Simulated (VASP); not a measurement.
OSZICAR of a VASP run on Li₂Se (antifluorite):

**OSZICAR**
```
       N       E                     dE             d eps       ncg     rms          rms(c)
DAV:   1     0.182463875610E+02    0.18246E+02   -0.57198E+03   400   0.120E+03
DAV:   2    -0.245291581749E+02   -0.42776E+02   -0.41414E+02   512   0.192E+02
DAV:   3    -0.306852678109E+02   -0.61561E+01   -0.61373E+01   684   0.566E+01
DAV:   4    -0.309292565520E+02   -0.24399E+00   -0.24378E+00   580   0.128E+01
DAV:   5    -0.309337370015E+02   -0.44804E-02   -0.44799E-02   598   0.167E+00    0.270E+00
DAV:   6    -0.291995314937E+02    0.17342E+01   -0.68508E-01   592   0.610E+00    0.215E+00
DAV:   7    -0.289260561795E+02    0.27348E+00   -0.27488E-01   426   0.530E+00    0.510E-01
DAV:   8    -0.298460745065E+02   -0.92002E+00   -0.47022E-01   454   0.502E+00    0.580E-01
DAV:   9    -0.295930198723E+02    0.25305E+00   -0.23179E-02   442   0.177E+00    0.466E-01
DAV:  10    -0.289453662313E+02    0.64765E+00   -0.17670E-01   404   0.375E+00    0.268E-01
DAV:  11    -0.288960533434E+02    0.49313E-01   -0.35488E-02   408   0.300E+00    0.286E-01
DAV:  12    -0.289928459153E+02   -0.96793E-01   -0.27492E-02   404   0.270E+00    0.317E-01
DAV:  13    -0.291667344679E+02   -0.17389E+00   -0.43949E-02   404   0.296E+00    0.167E-01
DAV:  14    -0.291559220514E+02    0.10812E-01   -0.57984E-03   404   0.991E-01    0.110E-01
DAV:  15    -0.291778588413E+02   -0.21937E-01   -0.11622E-02   404   0.163E+00    0.685E-02
DAV:  16    -0.291802069465E+02   -0.23481E-02   -0.45308E-04   462   0.284E-01    0.863E-02
DAV:  17    -0.291812099225E+02   -0.10030E-02   -0.12130E-04   412   0.195E-01    0.741E-02
DAV:  18    -0.291819367151E+02   -0.72679E-03   -0.54929E-04   404   0.318E-01    0.251E-02
DAV:  19    -0.291819407462E+02   -0.40311E-05   -0.48602E-05   494   0.103E-01    0.196E-02
DAV:  20    -0.291819298754E+02    0.10871E-04   -0.11485E-05   406   0.634E-02    0.179E-02
DAV:  21    -0.291818995679E+02    0.30308E-04   -0.66031E-05   404   0.125E-01    0.221E-02
DAV:  22    -0.291818745431E+02    0.25025E-04   -0.11153E-05   404   0.530E-02    0.218E-02
DAV:  23    -0.291819090845E+02   -0.34541E-04   -0.18060E-05   404   0.532E-02    0.374E-03
DAV:  24    -0.291819246691E+02   -0.15585E-04   -0.34575E-06   412   0.281E-02    0.364E-03
DAV:  25    -0.291819256916E+02   -0.10225E-05   -0.34473E-07   412   0.842E-03    0.318E-03
DAV:  26    -0.291819228407E+02    0.28509E-05   -0.54643E-07   376   0.844E-03    0.200E-03
DAV:  27    -0.291819200748E+02    0.27659E-05   -0.27446E-07   376   0.850E-03    0.105E-03
DAV:  28    -0.291819183031E+02    0.17717E-05   -0.91129E-08   208   0.496E-03    0.563E-04
DAV:  29    -0.291819186009E+02   -0.29777E-06   -0.22311E-08   206   0.196E-03
   1 F= -.29181919E+02 E0= -.29181919E+02  d E =-.291819E+02
       N       E                     dE             d eps       ncg     rms          rms(c)
DAV:   1    -0.291868840368E+02   -0.49657E-02   -0.73440E-02   404   0.204E+00    0.385E-01
DAV:   2    -0.291842523315E+02    0.26317E-02   -0.97827E-03   462   0.974E-01    0.212E-01
DAV:   3    -0.291828939920E+02    0.13583E-02   -0.38137E-03   402   0.698E-01    0.918E-02
DAV:   4    -0.291774677686E+02    0.54262E-02   -0.53943E-03   400   0.119E+00    0.462E-02
DAV:   5    -0.291806706399E+02   -0.32029E-02   -0.67381E-03   400   0.130E+00    0.230E-02
DAV:   6    -0.291839156895E+02   -0.32450E-02   -0.13673E-03   400   0.641E-01    0.777E-03
DAV:   7    -0.291839348880E+02   -0.19198E-04   -0.13440E-05   438   0.508E-02    0.347E-03
DAV:   8    -0.291839426032E+02   -0.77152E-05   -0.84589E-07   486   0.122E-02    0.465E-03
DAV:   9    -0.291839641564E+02   -0.21553E-04   -0.60812E-06   404   0.470E-02    0.569E-03
DAV:  10    -0.291839800619E+02   -0.15905E-04   -0.14475E-05   402   0.563E-02    0.347E-03
DAV:  11    -0.291839787433E+02    0.13186E-05   -0.31192E-07   216   0.671E-03    0.274E-03
DAV:  12    -0.291839785207E+02    0.22255E-06   -0.81620E-08   204   0.321E-03
   2 F= -.29183979E+02 E0= -.29183979E+02  d E =-.205992E-02
       N       E                     dE             d eps       ncg     rms          rms(c)
DAV:   1    -0.291842900092E+02   -0.31127E-03   -0.34940E-03   404   0.441E-01    0.832E-02
DAV:   2    -0.291841865411E+02    0.10347E-03   -0.44456E-04   438   0.215E-01    0.458E-02
DAV:   3    -0.291841656209E+02    0.20920E-04   -0.19551E-04   402   0.154E-01    0.201E-02
DAV:   4    -0.291838996252E+02    0.26600E-03   -0.31506E-04   400   0.302E-01    0.961E-03
DAV:   5    -0.291841229339E+02   -0.22331E-03   -0.34443E-04   400   0.314E-01    0.455E-03
DAV:   6    -0.291841961404E+02   -0.73206E-04   -0.33866E-05   400   0.991E-02    0.162E-03
DAV:   7    -0.291842001451E+02   -0.40048E-05   -0.45786E-06   400   0.315E-02    0.437E-04
DAV:   8    -0.291841982051E+02    0.19400E-05   -0.28324E-07   396   0.926E-03    0.415E-04
DAV:   9    -0.291841990134E+02   -0.80830E-06   -0.38000E-08   204   0.242E-03
   3 F= -.29184199E+02 E0= -.29184199E+02  d E =-.228041E-02
       N       E                     dE             d eps       ncg     rms          rms(c)
DAV:   1    -0.291849286360E+02   -0.73043E-03   -0.13994E-02   404   0.888E-01    0.169E-01
DAV:   2    -0.291844429852E+02    0.48565E-03   -0.18386E-03   454   0.428E-01    0.929E-02
DAV:   3    -0.291842753642E+02    0.16762E-03   -0.82185E-04   400   0.345E-01    0.400E-02
DAV:   4    -0.291833479840E+02    0.92738E-03   -0.11692E-03   400   0.589E-01    0.202E-02
DAV:   5    -0.291837952041E+02   -0.44722E-03   -0.15868E-03   400   0.675E-01    0.950E-03
DAV:   6    -0.291844190819E+02   -0.62388E-03   -0.29744E-04   400   0.300E-01    0.296E-03
DAV:   7    -0.291844333101E+02   -0.14228E-04   -0.10836E-05   402   0.503E-02    0.106E-03
DAV:   8    -0.291844312817E+02    0.20283E-05   -0.54130E-07   412   0.129E-02    0.766E-04
DAV:   9    -0.291844395608E+02   -0.82790E-05   -0.28704E-06   400   0.269E-02    0.460E-04
DAV:  10    -0.291844344456E+02    0.51152E-05   -0.15178E-06   400   0.223E-02    0.212E-04
DAV:  11    -0.291844348400E+02   -0.39445E-06   -0.24560E-08   200   0.224E-03
   4 F= -.29184435E+02 E0= -.29184435E+02  d E =-.251624E-02
```

Q: Which electronic solver shows in the log?

A: It is blocked Davidson (ALGO = Normal, or the opening steps of other solvers). The INCAR had ALGO = Normal.

Q: Can the final energy be trusted as converged?

A: Self-consistency was reached. It stopped with EDIFF = 1E-6, NELM = 100, NSW = 60 and EDIFFG = -0.01 after 4 ionic steps (SCAN meta-GGA, plane waves, VASP's PBE PAW potentials (set 64)).

The compound is Li2Se in the antifluorite structure. This run relaxes it. Symmetry was kept, so distortions that lower it aren't found.
